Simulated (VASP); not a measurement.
# Ta3W (Pm-3m) in VASP: relaxation of cell and atoms with r2SCAN

Aim: the relaxation of cell and atoms of Ta3W with r2SCAN.

All numbers are computed with VASP 6.6.1; they aren't measurements. Logs are shortened: lines on timing, memory, paths and dates and some standing lists are left out, and cuts for length are marked.

### Step 1. The cell of the first run

Symmetry: Pm-3m, No. 221, cubic system. Conventional cell: a = 4.163 Å, b = 4.163 Å, c = 4.163 Å, α = 90.00°, β = 90.00°, γ = 90.00°. Ta (site symmetry 4/mmm) has 8 Ta at 2.94 Å and 4 W at 2.94 Å within 3.9 Å. W (site symmetry m-3m) has 12 Ta at 2.94 Å within 3.9 Å.

### Step 2. Relaxation of cell and atoms, r2SCAN

Input file POSCAR:

```
Ta3W
1.0
    4.1633960777      0.0000000000      0.0000000000
    0.0000000000      4.1633960777      0.0000000000
    0.0000000000      0.0000000000      4.1633960777
Ta W
3 1
Direct
    0.0000000000      0.5000000000      0.5000000000
    0.5000000000      0.0000000000      0.5000000000
    0.5000000000      0.5000000000      0.0000000000
    0.0000000000      0.0000000000      0.0000000000
```

Input file INCAR.step1:

```
PREC     = Accurate       # precision mode
ENCUT    = 600            # plane-wave cutoff, eV
ISMEAR   = 0              # smearing method
SIGMA    = 0.1            # smearing width, eV
LREAL    = F              # projectors in reciprocal space
LASPH    = T              # aspherical terms in the spheres
NELM     = 80             # most SCF steps
GGA      = PE             # functional
ALGO     = Normal         # electronic algorithm
EDIFF    = 1E-4           # SCF threshold, eV
LWAVE    = T              # write WAVECAR
LCHARG   = F              # write CHGCAR
```

Input file INCAR.step2:

```
PREC     = Accurate       # precision mode
ENCUT    = 600            # plane-wave cutoff, eV
EDIFF    = 1E-6           # SCF threshold, eV
ISMEAR   = 0              # smearing method
SIGMA    = 0.1            # smearing width, eV
LREAL    = F              # projectors in reciprocal space
LASPH    = T              # aspherical terms in the spheres
NELM     = 80             # most SCF steps
ALGO     = Normal         # electronic algorithm
ISIF     = 3              # what is computed and relaxed
LWAVE    = F              # write WAVECAR
LCHARG   = F              # write CHGCAR
METAGGA  = R2SCAN         # meta-GGA
LMIXTAU  = T            
IBRION   = 2              # ionic algorithm
NSW      = 100            # ionic steps
EDIFFG   = -0.01          # ionic threshold
ISTART   = 1
```

Input file KPOINTS:

```
regular mesh
0
Gamma
  12 12 12
```

Potentials or basis: VASP PAW PBE potentials, release 64 (Ta_pv, W_sv).

On the command line:

```sh
$ cat potpaw_PBE.64/Ta_pv/POTCAR potpaw_PBE.64/W_sv/POTCAR > POTCAR
$ cp INCAR.step1 INCAR
$ mpirun -np 1 vasp_std > vasp.out
$ cp INCAR.step2 INCAR
$ mpirun -np 1 vasp_std > vasp.out
```

OUTCAR:

```text
PREC = Accurate
   ENCUT = 600
   EDIFF = 1E-6
   ISMEAR = 0
   LREAL = F
   LASPH = T
   NELM = 80
   ISIF = 3
   METAGGA = R2SCAN
   IBRION = 2
   NSW = 100
   EDIFFG = -0.01
   ISTART = 1

 ion  position               nearest neighbor table
   1  0.000  0.500  0.500-   2 2.94   3 2.94   4 2.94   3 2.94   4 2.94   2 2.94   4 2.94   4 2.94
                             2 2.94   3 2.94   3 2.94   2 2.94
   2  0.500  0.000  0.500-   1 2.94   3 2.94   4 2.94   3 2.94   4 2.94   1 2.94   3 2.94   3 2.94
                             1 2.94   4 2.94   4 2.94   1 2.94
   3  0.500  0.500  0.000-   1 2.94   2 2.94   4 2.94   1 2.94   2 2.94   2 2.94   4 2.94   2 2.94
                             1 2.94   4 2.94   1 2.94   4 2.94
   4  0.000  0.000  0.000-   1 2.94   2 2.94   3 2.94   1 2.94   2 2.94   1 2.94   3 2.94   1 2.94
                             2 2.94   3 2.94   2 2.94   3 2.94

  LATTYP: Found a simple cubic cell.
 ALAT       =     4.1633960777

  Lattice vectors:

 A1 = (   4.1633960777,   0.0000000000,   0.0000000000)
 A2 = (   0.0000000000,   4.1633960777,   0.0000000000)
 A3 = (   0.0000000000,   0.0000000000,   4.1633960777)

Analysis of symmetry for initial positions (statically):
=====================================================================
 Subroutine PRICEL returns:
 Original cell was already a primitive cell.

 Routine SETGRP: Setting up the symmetry group for a
 simple cubic supercell.

 Subroutine GETGRP returns: Found 48 space group operations
 (whereof 48 operations were pure point group operations)
 out of a pool of 48 trial point group operations.

The static configuration has the point symmetry O_h .

Analysis of symmetry for dynamics (positions and initial velocities):
=====================================================================
 Subroutine PRICEL returns:
 Original cell was already a primitive cell.

 Routine SETGRP: Setting up the symmetry group for a
 simple cubic supercell.

 Subroutine GETGRP returns: Found 48 space group operations
 (whereof 48 operations were pure point group operations)
 out of a pool of 48 trial point group operations.

The dynamic configuration has the point symmetry O_h .

 Subroutine INISYM returns: Found 48 space group operations
 (whereof 48 operations are pure point group operations),
 and found     1 'primitive' translations

----------------------------------------------------------------------------------------

                                     Primitive cell

  volume of cell :      72.1678

  direct lattice vectors                    reciprocal lattice vectors
     4.163396078  0.000000000  0.000000000     0.240188534  0.000000000  0.000000000
     0.000000000  4.163396078  0.000000000     0.000000000  0.240188534  0.000000000
     0.000000000  0.000000000  4.163396078     0.000000000  0.000000000  0.240188534

  length of vectors
     4.163396078  4.163396078  4.163396078     0.240188534  0.240188534  0.240188534

  position of ions in fractional coordinates (direct lattice)
     0.000000000  0.500000000  0.500000000
     0.500000000  0.000000000  0.500000000
     0.500000000  0.500000000  0.000000000
     0.000000000  0.000000000  0.000000000

  ion indices of the primitive-cell ions
   primitive index   ion index
                 1           1
                 2           2
                 3           3
                 4           4

----------------------------------------------------------------------------------------

 KPOINTS: regular mesh

Automatic generation of k-mesh.
 Grid dimensions read from file:
 generate k-points for:   12   12   12

 Generating k-lattice:

  Cartesian coordinates                     Fractional coordinates (reciprocal lattice)
     0.020015711  0.000000000  0.000000000     0.083333333  0.000000000  0.000000000
     0.000000000  0.020015711  0.000000000     0.000000000  0.083333333  0.000000000
     0.000000000  0.000000000  0.020015711     0.000000000  0.000000000  0.083333333

  Length of vectors
     0.020015711  0.020015711  0.020015711

  Shift w.r.t. Gamma in fractional coordinates (k-lattice)
     0.000000000  0.000000000  0.000000000

 Subroutine IBZKPT returns following result:
 ===========================================

 Found     84 irreducible k-points:

 Following reciprocal coordinates:
            Coordinates               Weight
  0.000000  0.000000  0.000000      1.000000
  0.083333  0.000000  0.000000      6.000000
  0.166667  0.000000  0.000000      6.000000
  0.250000  0.000000  0.000000      6.000000
  0.333333  0.000000  0.000000      6.000000
  0.416667  0.000000  0.000000      6.000000
[... 16 lines left out ...]
  0.333333  0.333333  0.000000     12.000000
  0.416667  0.333333  0.000000     24.000000
 [... further k-points ...]
   k-points           NKPTS =     84   k-points in BZ     NKDIM =     84   number of bands    NBANDS=     28
   number of dos      NEDOS =    301   number of ions     NIONS =      4
   total plane-waves  NPLWV =  46656
   dimension x,y,z NGX =    36 NGY =   36 NGZ =   36
   dimension x,y,z NGXF=    72 NGYF=   72 NGZF=   72
   ions per type =               3   1
   NGX,Y,Z   is equivalent  to a cutoff of  14.37, 14.37, 14.37 a.u.
   NGXF,Y,Z  is equivalent  to a cutoff of  28.75, 28.75, 28.75 a.u.
 SYSTEM =  unknown system
   PREC   = accura    normal or accurate (medium, high low for compatibility)
   ISTART =      1    job   : 0-new  1-cont  2-samecut
   ICHARG =      0    charge: 1-file 2-atom 10-const
   ISPIN  =      1    spin polarized calculation?
   LNONCOLLINEAR =      F non collinear calculations
   LSORBIT =      F    spin-orbit coupling
   LASPH  =      T    aspherical Exc in radial PAW
   ENCUT  =  600.0 eV  44.10 Ry    6.64 a.u.   8.32  8.32  8.32*2*pi/ulx,y,z
   NELM   =     80;   NELMIN=  2; NELMDL=  0     # of ELM steps
   EDIFF  = 0.1E-05   stopping-criterion for ELM
   LREAL  =      F    real-space projection
   EDIFFG = -.1E-01   stopping-criterion for IOM
   NSW    =    100    number of steps for IOM
   IBRION =      2    ionic relax: 0-MD 1-quasi-New 2-CG
   NFREE  =      1    steps in history (QN), initial steepest desc. (CG)
   ISIF   =      3    stress and relaxation
   ISYM   =      2    0-nonsym 1-usesym 2-fastsym
   POTIM  = 0.5000    time-step for ionic-motion
   TEBEG  =    0.0;   TEEND  =   0.0 temperature during run
   PSTRESS=    0.0 pullay stress
   NELECT =      47.0000    total number of electrons
   NUPDOWN=      -1.0000    fix difference up-down
   EMIN   =  10.00;   EMAX   =-10.00  energy-range for DOS
   EFERMI =   0.00;   METHOD = LEGACY
   ISMEAR =     0;   SIGMA  =   0.10  broadening in eV -4-tet -1-fermi 0-gaus
   EFERMI_NEDOS =   21; number of points for ismear=-14 and -15
   IALGO  =     38    algorithm
   IMIX   =      4    mixing-type and parameters
     AMIX     =   0.40;   BMIX     =  1.00
     AMIX_MAG =   1.60;   BMIX_MAG =  1.00
  volume/ion in A,a.u.               =      18.04       121.75
  Fermi-wavevector in a.u.,A,eV,Ry     =   1.419035  2.681587 27.397505  2.013660
  Thomas-Fermi vector in A             =   2.540098
   LORBIT       =      0    0 simple, 1 ext, 2 COOP (PROOUT), +10 PAW based schemes
   METAGGA = R2SCAN    functional components
   LHFCALC =     F    Hartree Fock is set to
   AEXX    =    0.0000 exact exchange contribution
   IVDW    =     0    specifies the selected vdW correction
   LEPSILON=     F    determine dielectric tensor
   LRPA    =     F    only Hartree local field effects (RPA)
 conjugate gradient relaxation of ions
 non-spin polarized calculation
 Gauss-broadening in eV      SIGMA  =   0.10
  energy-cutoff  :      600.00
  volume of cell :       72.17
 maximum number of plane-waves:      2469
 NGX is ok and might be reduce to    36
   NGX = 17   NGY = 17   NGZ = 17

--------------------------------------- Ionic step        1  -------------------------------------------

 number of electron      47.0000005 magnetization

 Free energy of the ion-electron system (eV)
  ---------------------------------------------------
  ext. energy  EPLUGINS =         0.00000000
  ---------------------------------------------------
  free energy    TOTEN  =      -195.79691444 eV

  energy without entropy =     -195.77828570  energy(sigma->0) =     -195.78760007

------------------------ aborting loop because EDIFF is reached ----------------------------------------

  FORCE on cell =-STRESS in cart. coord.  units (eV):
  Direction    XX          YY          ZZ          XY          YZ          ZX
  --------------------------------------------------------------------------------------
  -------------------------------------------------------------------------------------
  Total       -0.0506290     -0.0506290     -0.0506290      0.0000000     -0.0000000      0.0000000
  in kB       -1.1240006     -1.1240006     -1.1240006      0.0000000     -0.0000000      0.0000000
  external PRESSURE =      -1.1240006 kB  Pullay stress =       0.0000000 kB
[... 61 lines left out ...]
  energy  without entropy=     -195.7782782591  energy(sigma->0) =     -195.78756093

--------------------------------------- Ionic step        3  -------------------------------------------

 number of electron      47.0000004 magnetization

 Free energy of the ion-electron system (eV)
  ---------------------------------------------------
  ext. energy  EPLUGINS =         0.00000000
  ---------------------------------------------------
  free energy    TOTEN  =      -195.79692693 eV

  energy without entropy =     -195.77831476  energy(sigma->0) =     -195.78762085

 E-fermi :   6.6114     XC(G=0): -13.8519

 val. band max:        6.6077338233   @ k =   0.4167   0.3333   0.3333
 cond. band min:       6.6228780279   @ k =   0.0833   0.0833   0.0000
 fundamental gap:      0.0151442047
 Fermi energy:         6.6114234978

 k-point     1 :       0.0000    0.0000    0.0000
  band No.  band energies     occupation
      1     -68.9284      2.00000
      2     -32.5027      2.00000
      3     -32.5027      2.00000
      4     -32.5027      2.00000
      5     -29.0753      2.00000
      6     -29.0753      2.00000
[... 733 lines left out ...]
     27       8.5279      0.00000
     28       8.8883      0.00000

 [... further k-points ...]

------------------------ aborting loop because EDIFF is reached ----------------------------------------

  FORCE on cell =-STRESS in cart. coord.  units (eV):
  Direction    XX          YY          ZZ          XY          YZ          ZX
  --------------------------------------------------------------------------------------
  -------------------------------------------------------------------------------------
  Total        0.0166320      0.0166320      0.0166320      0.0000000     -0.0000000      0.0000000
  in kB        0.3694439      0.3694439      0.3694439      0.0000000     -0.0000000      0.0000000
  external PRESSURE =       0.3694439 kB  Pullay stress =       0.0000000 kB
[... 19 lines left out ...]
  FREE ENERGIE OF THE ION-ELECTRON SYSTEM (eV)
  ---------------------------------------------------
  free  energy   TOTEN  =      -195.7969269334 eV

  energy  without entropy=     -195.7783147596  energy(sigma->0) =     -195.78762085

 reached required accuracy - stopping structural energy minimisation
```

It took 52 min on 1 thread of Oxide Virtual Turin-like, shared host; peak memory 0.34 GiB.

Results:

* Free energy: -195.7969 eV
* Relaxed volume: 18.03 Å³/atom
* Relaxed cell: a = 4.163 Å, b = 4.163 Å, c = 4.163 Å, α = 90.00°, β = 90.00°, γ = 90.00°
* Space group after relaxing (to 0.1 Å): Pm-3m (No. 221)
* Energy gained by relaxing: 0.0 meV/atom
* Ionic steps: 3
* Pressure after relaxing: 0.0 GPa
* Band gap on the k mesh: zero (an odd number of electrons rules out a gap without spin polarisation)

Final structure:
```xyz
4
Lattice="4.1626 0.0000 0.0000 0.0000 4.1626 0.0000 0.0000 0.0000 4.1626" Properties=species:S:1:pos:R:3 pbc="T T T"
Ta    0.0000    2.0813    2.0813
Ta    2.0813    0.0000    2.0813
Ta    2.0813    2.0813    0.0000
W     0.0000    0.0000    0.0000
```

Caveat: the PAW data sets were made with another functional, which shifts forces and pressure a little; spin-orbit coupling is left out, which moves the levels of the heavy elements.
